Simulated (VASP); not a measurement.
These are G0W0 on PBE orbitals, VASP's PBE PAW potentials (set 64) (plane waves; VASP) values and carry that method's errors.

VASP ran on this input.

### KPOINTS
```
Automatic mesh
0
Gamma
4 4 4
0 0 0
```

### INCAR
```
ALGO = EVGW0
ENCUT = 500
ENCUTGW = 180
GGA = PE
ISMEAR = 0
LASPH = .True.
LCHARG = .False.
LREAL = .False.
LSPECTRALGW = .True.
LWAVE = .True.
NBANDS = 192
NBANDSGW = 22
NELMGW = 1
NOMEGA = 64
PREC = Normal
SIGMA = 0.01
SYSTEM = K2S
```

**POSCAR**
```
K2S
1
    0.0000000000     3.7050000000     3.7050000000
    3.7050000000     0.0000000000     3.7050000000
    3.7050000000     3.7050000000     0.0000000000
K S
2 1
Direct
  0.2500000000   0.2500000000   0.2500000000
  0.7500000000   0.7500000000   0.7500000000
  0.0000000000   0.0000000000   0.0000000000
```

POTCAR, in this order: K_sv_GW S_GW (PBE.64 set). Program: vasp_std. Read from the step before: W*.

The run wrote:

OSZICAR:
```
energies w=
    0.000    0.000    0.760    0.000    1.519    0.000    2.274    0.000
    3.025    0.000    3.769    0.000    4.506    0.000    5.234    0.000
    5.953    0.000    6.662    0.000    7.362    0.000    8.052    0.000
    8.733    0.000    9.405    0.000   10.068    0.000   10.723    0.000
   11.372    0.000   12.014    0.000   12.652    0.000   13.286    0.000
   13.918    0.000   14.548    0.000   15.179    0.000   15.811    0.000
   16.446    0.000   17.087    0.000   17.733    0.000   18.389    0.000
   19.054    0.000   19.732    0.000   20.425    0.000   21.135    0.000
   21.864    0.000   22.617    0.000   23.397    0.000   24.207    0.000
   25.051    0.000   25.934    0.000   26.862    0.000   27.841    0.000
   28.879    0.000   29.983    0.000   31.163    0.000   32.432    0.000
   33.802    0.000   35.291    0.000   36.917    0.000   38.706    0.000
   40.687    0.000   42.896    0.000   45.380    0.000   48.199    0.000
   51.429    0.000   55.171    0.000   59.562    0.000   64.788    0.000
   71.116    0.000   78.933    0.000   88.832    0.000  101.763    0.000
  119.350    0.000  144.620    0.000  183.939    0.000  253.356    0.000
NQ=   1    0.0000    0.0000    0.0000,
 performed        344000 updates of chi_q(r,r)
NQ=   2    0.2500    0.0000    0.0000,
 performed        992000 updates of chi_q(r,r)
NQ=   3    0.5000    0.0000    0.0000,
 performed       1488000 updates of chi_q(r,r)
NQ=   4    0.2500    0.2500    0.0000,
 performed       2077000 updates of chi_q(r,r)
NQ=   5    0.5000    0.2500    0.0000,
 performed       2860000 updates of chi_q(r,r)
NQ=   6   -0.2500    0.2500    0.0000,
 performed       3558000 updates of chi_q(r,r)
NQ=   7    0.5000    0.5000    0.0000,
 performed       4020000 updates of chi_q(r,r)
NQ=   8   -0.2500    0.5000    0.2500,
 performed       4617000 updates of chi_q(r,r)
 resolving degeneracies of screened two electron integrals
```

OUTCAR:
```


 k-point   1 :       0.0000    0.0000    0.0000
  band No.  KS-energies  QP-energies   sigma(KS)   V_xc(KS)     V^pw_x(r,r')   Z            occupation Imag(sigma)

      1     -27.9534     -29.3774     -20.8785     -18.4757     -30.7075       0.5927       2.0000       0.7416
      2     -27.8718     -29.3321     -20.9891     -18.5807     -30.7942       0.6063       2.0000       0.7361
      3     -11.5463     -14.0525     -20.9473     -17.5913     -24.4499       0.7468       2.0000       0.1617
      4     -11.5463     -14.0525     -20.9473     -17.5913     -24.4499       0.7468       2.0000       0.1617
      5     -11.5463     -14.0525     -20.9473     -17.5913     -24.4499       0.7468       2.0000       0.1617
      6     -11.3102     -13.8298     -21.2695     -17.9329     -24.7478       0.7551       2.0000       0.1640
      7     -11.3102     -13.8298     -21.2695     -17.9329     -24.7478       0.7551       2.0000       0.1640
      8     -11.3102     -13.8298     -21.2695     -17.9329     -24.7478       0.7551       2.0000       0.1640
      9      -8.3475      -9.3041     -14.7651     -13.3528     -20.9748       0.6774       2.0000       1.2713
     10       1.0712      -0.1040     -13.2565     -11.6455     -14.9725       0.7295       2.0000       0.1284
     11       1.0712      -0.1040     -13.2565     -11.6455     -14.9725       0.7295       2.0000       0.1284
     12       1.0712      -0.1040     -13.2565     -11.6455     -14.9725       0.7295       2.0000       0.1284
     13       3.6442       3.9622      -5.8331      -6.2232      -3.0640       0.8152       0.0000      -0.0838
     14       6.7317       8.0730      -7.1899      -8.8678      -3.9533       0.7994       0.0000      -0.1078
     15       6.7317       8.0730      -7.1899      -8.8678      -3.9533       0.7994       0.0000      -0.1078
     16       8.7208       9.9396      -7.6325      -9.2043      -4.1122       0.7754       0.0000      -0.2039
     17       8.7208       9.9396      -7.6325      -9.2043      -4.1122       0.7754       0.0000      -0.2039
     18       8.7208       9.9396      -7.6325      -9.2043      -4.1122       0.7754       0.0000      -0.2039
     19       9.6200      10.5642      -7.7478      -8.9608      -4.2154       0.7783       0.0000      -0.1656
     20       9.6200      10.5642      -7.7478      -8.9608      -4.2154       0.7783       0.0000      -0.1656
     21       9.6200      10.5642      -7.7478      -8.9608      -4.2154       0.7783       0.0000      -0.1656
     22      11.2986      13.6885      -9.4513     -12.5612      -5.5401       0.7684       0.0000      -0.2250

 k-point   2 :       0.2500    0.0000    0.0000
  band No.  KS-energies  QP-energies   sigma(KS)   V_xc(KS)     V^pw_x(r,r')   Z            occupation Imag(sigma)

      1     -27.9409     -29.3688     -20.8938     -18.4920     -30.7208       0.5945       2.0000       0.7408
      2     -27.8832     -29.3401     -20.9725     -18.5662     -30.7820       0.6054       2.0000       0.7370
      3     -11.5355     -14.0408     -20.9173     -17.5696     -24.4486       0.7484       2.0000       0.1812
      4     -11.5158     -14.0313     -20.9852     -17.6302     -24.4853       0.7498       2.0000       0.1639
      5     -11.5158     -14.0313     -20.9852     -17.6302     -24.4853       0.7498       2.0000       0.1639
      6     -11.3915     -13.8488     -21.0181     -17.7249     -24.5956       0.7462       2.0000       0.1953
      7     -11.3488     -13.8620     -21.2127     -17.8718     -24.6952       0.7523       2.0000       0.1652
      8     -11.3488     -13.8620     -21.2127     -17.8718     -24.6952       0.7523       2.0000       0.1652
      9      -8.2454      -9.2426     -15.0575     -13.6269     -21.1572       0.6971       2.0000       1.2288
     10       0.7817      -0.4590     -12.6221     -10.9384     -14.2985       0.7369       2.0000       0.1353
     11       1.1346      -0.0481     -13.3965     -11.7818     -15.1185       0.7325       2.0000       0.1265
     12       1.1346      -0.0481     -13.3965     -11.7818     -15.1185       0.7325       2.0000       0.1265
     13       4.6935       5.0850      -6.6546      -7.1452      -3.8402       0.7980       0.0000      -0.0929
     14       6.8365       8.0169      -6.9482      -8.4322      -3.7277       0.7954       0.0000      -0.1140
     15       6.8365       8.0169      -6.9482      -8.4322      -3.7277       0.7954       0.0000      -0.1140
     16       7.7227       8.5840      -6.6704      -7.7710      -3.2637       0.7825       0.0000      -0.1775
     17       8.7789       9.8806      -7.5525      -8.9531      -4.1054       0.7866       0.0000      -0.1410
     18       8.9308      10.4905      -8.1361     -10.1352      -4.6145       0.7802       0.0000      -0.1671
     19       8.9308      10.4905      -8.1361     -10.1352      -4.6145       0.7802       0.0000      -0.1671
     20       9.3265      10.4876      -7.7323      -9.2329      -4.1148       0.7738       0.0000      -0.1897
     21       9.3265      10.4876      -7.7323      -9.2329      -4.1148       0.7738       0.0000      -0.1897
     22      10.9072      13.2538      -9.5519     -12.5994      -5.7016       0.7700       0.0000      -0.2082

 k-point   3 :       0.5000    0.0000    0.0000
  band No.  KS-energies  QP-energies   sigma(KS)   V_xc(KS)     V^pw_x(r,r')   Z            occupation Imag(sigma)

      1     -27.9115     -29.3502     -20.9326     -18.5300     -30.7520       0.5988       2.0000       0.7391
      2     -27.9115     -29.3502     -20.9326     -18.5300     -30.7520       0.5988       2.0000       0.7391
      3     -11.5361     -13.9319     -20.6672     -17.4252     -24.3867       0.7390       2.0000       0.2493
      4     -11.4555     -13.9769     -21.0369     -17.6781     -24.5321       0.7507       2.0000       0.1720
      5     -11.4411     -13.9619     -21.0856     -17.7312     -24.5809       0.7515       2.0000       0.1726
      6     -11.4411     -13.9619     -21.0856     -17.7312     -24.5809       0.7515       2.0000       0.1726
      7     -11.4314     -13.9397     -21.0936     -17.7486     -24.5824       0.7499       2.0000       0.1599
      8     -11.4314     -13.9397     -21.0936     -17.7486     -24.5824       0.7499       2.0000       0.1599
      9      -8.1515      -9.1775     -15.2917     -13.8534     -21.3052       0.7134       2.0000       1.1929
     10       0.6501      -0.6399     -12.6192     -10.8574     -14.3673       0.7321       2.0000       0.1422
     11       1.1986       0.0093     -13.5402     -11.9216     -15.2686       0.7348       2.0000       0.1248
     12       1.1986       0.0093     -13.5402     -11.9216     -15.2686       0.7348       2.0000       0.1248
     13       5.9795       6.4682      -6.3781      -7.0054      -3.3213       0.7791       0.0000      -0.1357
     14       6.2709       6.8593      -6.5325      -7.2678      -3.3605       0.8002       0.0000      -0.1080
     15       7.0734       8.0545      -6.6583      -7.8956      -3.4588       0.7929       0.0000      -0.1232
     16       7.0734       8.0545      -6.6583      -7.8956      -3.4588       0.7929       0.0000      -0.1232
     17       8.8441      10.5234      -8.2342     -10.3705      -4.7651       0.7861       0.0000      -0.1384
     18       8.8441      10.5234      -8.2342     -10.3705      -4.7651       0.7861       0.0000      -0.1384
     19       8.9867      10.6011      -8.0626     -10.1499      -4.3616       0.7734       0.0000      -0.1745
     20       8.9867      10.6011      -8.0626     -10.1499      -4.3616       0.7734       0.0000      -0.1745
     21       9.4585      11.3291      -8.8136     -11.2017      -5.2224       0.7833       0.0000      -0.1497
     22      10.1879      11.5486      -8.1826      -9.9413      -4.3174       0.7737       0.0000      -0.2390

 k-point   4 :       0.2500    0.2500    0.0000
  band No.  KS-energies  QP-energies   sigma(KS)   V_xc(KS)     V^pw_x(r,r')   Z            occupation Imag(sigma)

      1     -27.9390     -29.3690     -20.8957     -18.4946     -30.7229       0.5956       2.0000       0.7406
      2     -27.8847     -29.3374     -20.9703     -18.5645     -30.7806       0.6038       2.0000       0.7373
      3     -11.5771     -14.0884     -20.8953     -17.5282     -24.4051       0.7459       2.0000       0.1729
      4     -11.5771     -14.0884     -20.8953     -17.5282     -24.4051       0.7459       2.0000       0.1729
      5     -11.5390     -13.9736     -20.7408     -17.4606     -24.3901       0.7422       2.0000       0.2260
      6     -11.3971     -13.9083     -21.1523     -17.8105     -24.6380       0.7515       2.0000       0.1581
      7     -11.2919     -13.8112     -21.2977     -17.9646     -24.7732       0.7558       2.0000       0.1597
      8     -11.2919     -13.8112     -21.2977     -17.9646     -24.7732       0.7558       2.0000       0.1597
      9      -8.2174      -9.2246     -15.1183     -13.6862     -21.1931       0.7033       2.0000       1.2193
     10       0.6834      -0.5474     -12.4680     -10.7888     -14.1450       0.7330       2.0000       0.1396
     11       1.1710      -0.0234     -13.4795     -11.8519     -15.2057       0.7338       2.0000       0.1252
     12       1.1710      -0.0234     -13.4795     -11.8519     -15.2057       0.7338       2.0000       0.1252
     13       4.9315       5.3011      -6.5925      -7.0573      -3.7875       0.7951       0.0000      -0.0982
     14       6.2648       7.2123      -6.6006      -7.7846      -3.4632       0.8003       0.0000      -0.1096
     15       7.1901       8.6149      -7.3577      -9.1554      -4.0048       0.7925       0.0000      -0.1171
     16       7.7584       8.8314      -7.3258      -8.6791      -3.9789       0.7929       0.0000      -0.1202
     17       8.6772      10.0908      -7.6285      -9.4386      -4.1171       0.7809       0.0000      -0.1835
     18       8.6772      10.0908      -7.6285      -9.4386      -4.1171       0.7809       0.0000      -0.1835
     19       8.8879      10.4361      -8.1999     -10.1856      -4.5978       0.7797       0.0000      -0.1866
     20       9.7111      10.6442      -7.4097      -8.6130      -3.8040       0.7755       0.0000      -0.2055
     21       9.7111      10.6442      -7.4097      -8.6130      -3.8040       0.7755       0.0000      -0.2055
     22      11.2218      13.5273      -9.8701     -12.8819      -5.9464       0.7655       0.0000      -0.2253

 k-point   5 :       0.5000    0.2500    0.0000
  band No.  KS-energies  QP-energies   sigma(KS)   V_xc(KS)     V^pw_x(r,r')   Z            occupation Imag(sigma)

      1     -27.9209     -29.3583     -20.9189     -18.5182     -30.7423       0.5987       2.0000       0.7396
...
```
(Selected blocks of OUTCAR.)

The mesh is coarse and the basis finite, so the quasiparticle values are not converged.

The compound is K2S in the antifluorite structure. The cell was not relaxed at this level.
